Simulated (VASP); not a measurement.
# BaCuSn2 (P-3m1) in VASP: further runs, part 2 of 2

VASP 6.6.1. The steps go on from the part before.

**3. Single point, PBEsol**

This run uses another cell than the first one, of 28.49 Å³/atom.

Input file INCAR:

```
PREC = Accurate
ENCUT = 520
EDIFF = 1E-7
ISMEAR = 0
SIGMA = 0.1
LREAL = F
LASPH = T
NELM = 100
ALGO = Fast
ISIF = 2
LWAVE = F
LCHARG = F
GGA = PS
NBANDS = 32
```

Input file KPOINTS:

```
regular mesh
0
Gamma
  12 12 8
```

Input file POSCAR:

```
BaCuSn2
1.0
    4.3239444060      0.0000000000      0.0000000000
   -2.1619722030      3.7446457002      0.0000000000
    0.0000000000      0.0000000000      7.0379066124
Ba Cu Sn
1 1 2
Direct
    0.0000000000      0.0000000000      0.5000000000
    0.0000000000      0.0000000000      0.0000000000
    0.3333333333      0.6666666667      0.1378963971
    0.6666666667      0.3333333333      0.8621036029
```

Potentials or basis: VASP PAW PBE potentials, release 64 (Ba_sv, Cu, Sn_d).

Launch:

```sh
$ cat potpaw_PBE.64/Ba_sv/POTCAR potpaw_PBE.64/Cu/POTCAR potpaw_PBE.64/Sn_d/POTCAR > POTCAR
$ mpirun -np 1 vasp_std > vasp.out
```

OUTCAR:

```text
PREC = Accurate
   ENCUT = 520
   EDIFF = 1E-7
   ISMEAR = 0
   LREAL = F
   LASPH = T
   NELM = 100
   ISIF = 2
   GGA = PS

 ion  position               nearest neighbor table
   1  0.000  0.000  0.500-   2 3.52   2 3.52   4 3.57   3 3.57   4 3.57   3 3.57   4 3.57   3 3.57

   2  0.000  0.000  0.000-   3 2.68   4 2.68   4 2.68   3 2.68   4 2.68   3 2.68   1 3.52   1 3.52

   3  0.333  0.667  0.138-   2 2.68   2 2.68   2 2.68   4 3.16   4 3.16   4 3.16   1 3.57   1 3.57
                             1 3.57
   4  0.667  0.333  0.862-   2 2.68   2 2.68   2 2.68   3 3.16   3 3.16   3 3.16   1 3.57   1 3.57
                             1 3.57

  LATTYP: Found a hexagonal cell.
 ALAT       =     4.3239444060
 C/A-ratio  =     1.6276589039

  Lattice vectors:

 A1 = (   4.3239444060,   0.0000000000,   0.0000000000)
 A2 = (  -2.1619722030,   3.7446457002,   0.0000000000)
 A3 = (   0.0000000000,   0.0000000000,   7.0379066124)

Analysis of symmetry for initial positions (statically):
=====================================================================
 Subroutine PRICEL returns:
[... 175 lines left out ...]

 E-fermi :   5.7411     XC(G=0):  -9.7982

 val. band max:        5.7351379149   @ k =   0.1667   0.0000   0.3750
 cond. band min:       5.7449024429   @ k =   0.0000   0.2500   0.1250
 fundamental gap:      0.0097645280
 Fermi energy:         5.7410790561

 k-point     1 :       0.0000    0.0000    0.0000
  band No.  band energies     occupation
      1     -22.7176      2.00000
      2     -15.7333      2.00000
      3     -15.7333      2.00000
      4     -15.6745      2.00000
      5     -15.6729      2.00000
      6     -15.6729      2.00000
[... 829 lines left out ...]
     31      10.3308      0.00000
     32      10.5676      0.00000

 [... further k-points ...]

------------------------ aborting loop because EDIFF is reached ----------------------------------------

  FORCE on cell =-STRESS in cart. coord.  units (eV):
  Direction    XX          YY          ZZ          XY          YZ          ZX
  --------------------------------------------------------------------------------------
  -------------------------------------------------------------------------------------
  Total        0.1634398      0.1634398      0.2414043      0.0000000      0.0000000      0.0000000
  in kB        2.2979155      2.2979155      3.3940734      0.0000000      0.0000000      0.0000000
  external PRESSURE =       2.6633015 kB  Pullay stress =       0.0000000 kB

 VOLUME and BASIS-vectors are now :
 -----------------------------------------------------------------------------
  energy-cutoff  :      520.00
  volume of cell :      113.96
      direct lattice vectors                 reciprocal lattice vectors
     4.323944406  0.000000000  0.000000000     0.231270319  0.133523981  0.000000000
    -2.161972203  3.744645700  0.000000000     0.000000000  0.267047961  0.000000000
     0.000000000  0.000000000  7.037906612     0.000000000  0.000000000  0.142087705

 POSITION                                       TOTAL-FORCE (eV/Angst)
 -----------------------------------------------------------------------------------
      0.00000      0.00000      3.51895         0.000000      0.000000      0.000000
      0.00000      0.00000      0.00000         0.000000      0.000000      0.000000
     -0.00000      2.49643      0.97050         0.000000      0.000000     -0.025534
      2.16197      1.24822      6.06740        -0.000000      0.000000      0.025534
 -----------------------------------------------------------------------------------
    total drift:                               -0.000000      0.000000      0.000000

  FREE ENERGIE OF THE ION-ELECTRON SYSTEM (eV)
  ---------------------------------------------------
  free  energy   TOTEN  =       -15.9869337863 eV

  energy  without entropy=      -15.9704269641  energy(sigma->0) =      -15.97868038
```

OSZICAR:

```text
N       E                     dE             d eps       ncg     rms          rms(c)
DAV:   1     0.496818375682E+03    0.49682E+03   -0.22877E+04  8544   0.205E+03
DAV:   2     0.497781774720E+02   -0.44704E+03   -0.42940E+03  8432   0.528E+02
DAV:   3    -0.142678650232E+02   -0.64046E+02   -0.62020E+02 10544   0.188E+02
[... 13 lines left out ...]
RMM:  76    -0.159869336064E+02   -0.46432E-07   -0.10971E-06  4784   0.157E-03    0.200E-03
RMM:  77    -0.159869336567E+02   -0.50254E-07   -0.11544E-06  4376   0.152E-03    0.193E-03
RMM:  78    -0.159869337001E+02   -0.43469E-07   -0.10384E-06  5126   0.179E-03    0.165E-03
RMM:  79    -0.159869337479E+02   -0.47815E-07   -0.10997E-06  4153   0.145E-03    0.153E-03
RMM:  80    -0.159869337863E+02   -0.38388E-07   -0.97901E-07  4339   0.149E-03
   1 F= -.15986934E+02 E0= -.15978680E+02  d E =-.165068E-01
```

Run time: 15 min. Hardware: 1 thread of Intel Xeon 6975P-C (Granite Rapids), shared host; peak memory 0.59 GiB.

Results:

```yaml
Free_energy: -15.9869 eV
Pressure: 0.3 GPa
Largest_force: 0.026 eV/Å
Band_gap_on_the_k_mesh: zero (an odd number of electrons rules out a gap without spin polarisation)
```

Forces in eV/Å, atoms in the order of the input:
```
Ba   0.000  0.000  0.000
Cu   0.000  0.000  0.000
Sn   0.000  0.000 -0.026
Sn   0.000  0.000  0.026
```

Caveat: the PAW data sets were made with another functional, which shifts forces and pressure a little; spin-orbit coupling is left out, which moves the levels of the heavy elements.

The gap in the log of VASP goes by the Fermi energy; the results here count the filled bands.